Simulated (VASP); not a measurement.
VASP runs on Bi (space group P2_1/m) share one base input (LDA (Ceperley-Alder, Perdew-Zunger), plane waves, VASP's LDA PAW potentials (set 64)) and change the settings named in each case.

### INCAR
```
SYSTEM  =  Bi
PREC  =  Accurate; ENCUT  =  300; LREAL  =  .False.
LASPH  =  .True.
EDIFF  =  1E-6; NELM  =  100; ALGO  =  Normal
LMAXMIX  =  4
ISMEAR  =  0; SIGMA  =  0.136
ISIF  =  2
LWAVE  =  .False.; LCHARG  =  .False.
```

### KPOINTS
```
Automatic mesh
0
Gamma
5 4 3
0 0 0
```

File POSCAR:
```
Bi
1
    4.5173340000     0.0000000000     0.0000000000
    0.0000000000     4.4823570000     0.0000000000
   -1.4805630000     0.0000000000     6.5040610000
Bi
4
Direct
  0.8556900000   0.2500000000   0.7851800000
  0.1443100000   0.7500000000   0.2148200000
  0.6771700000   0.2500000000   0.3179000000
  0.3228300000   0.7500000000   0.6821000000
```

POTCAR, in this order: Bi_d (LDA.64 set). Program: vasp_std.

```csv
change,E(σ→0) (eV/atom),pressure (GPa),largest force (eV/Å),−TS (eV)
base run,-4.5149,-1.09,0.108,-0.0183
"GGA = PS, POTCAR Bi_d (PBE.64 set)",-4.2624,0.09,0.190,-0.0181
"GGA_COMPAT = .FALSE., LNONCOLLINEAR = .TRUE., LSORBIT = .TRUE., MAGMOM = 0.0 0.0 0.0 0.0 0.0 0.0 0.0 0.0 0.0 0.0 0.0 0.0, program vasp_ncl",-5.3287,___,___,-0.0144
KPOINTS 5×5×4 Γ-centred mesh,-4.5084,-1.14,0.183,-0.0118
```

Q: Some entries are withheld; supply them.

A: 
- GGA_COMPAT = .FALSE., LNONCOLLINEAR = .TRUE., LSORBIT = .TRUE., MAGMOM = 0.0 0.0 0.0 0.0 0.0 0.0 0.0 0.0 0.0 0.0 0.0 0.0, program vasp_ncl, pressure (GPa): -0.26
- GGA_COMPAT = .FALSE., LNONCOLLINEAR = .TRUE., LSORBIT = .TRUE., MAGMOM = 0.0 0.0 0.0 0.0 0.0 0.0 0.0 0.0 0.0 0.0 0.0 0.0, program vasp_ncl, largest force (eV/Å): 0.361

Energies of different potentials or functionals have different zeros.  Unless said otherwise, spin-orbit coupling is left out, though it shifts the bands of the heavy elements here. At 300 eV the pressure can carry a Pulay error. The 5×4×3 mesh is not converged: going to 5×5×4 alone moves the largest force from 0.108 to 0.183 eV/Å and −TS from -0.0183 to -0.0118 eV, so smaller or similar changes in these columns can't be put down to the functional or to spin-orbit coupling.

Left out are runs that ran out of time, are held back, or changed the cell or the kind of run, fixed moments of cells without a moment, rows past the twelfth, gaps on odd meshes, pressures of charged cells and columns that move by less than the noise.

The structure comes from a computed database's Bi entry; how it stands against other phases isn't given here. The cell was not relaxed at this level, forces remain on its atoms, its lattice was scaled by up to 2.5 %.
